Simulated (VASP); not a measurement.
Energy against volume of ZrN (rock salt). Level of theory: LDA (Ceperley-Alder, Perdew-Zunger), VASP's LDA PAW potentials (set 64) (plane waves; VASP 6.6.1).

```
V (Å³/atom)  E (eV/atom)
-----------  -----------
10.911         -11.16494
11.260         -11.19690
11.608         -11.20717
11.956         -11.19893
12.304         -11.17489
```

Problem. Fit a third-order Birch-Murnaghan equation of state.

Solution. 
| Property | Result |
|---|---|
| volume per atom | 11.62 Å³/atom |
| bulk modulus | 2820 kbar |
| pressure derivative of the bulk modulus | 4.28 |
| lattice constant a | 4.530 Å |

The compound is ZrN in the rock salt structure. It was relaxed first.
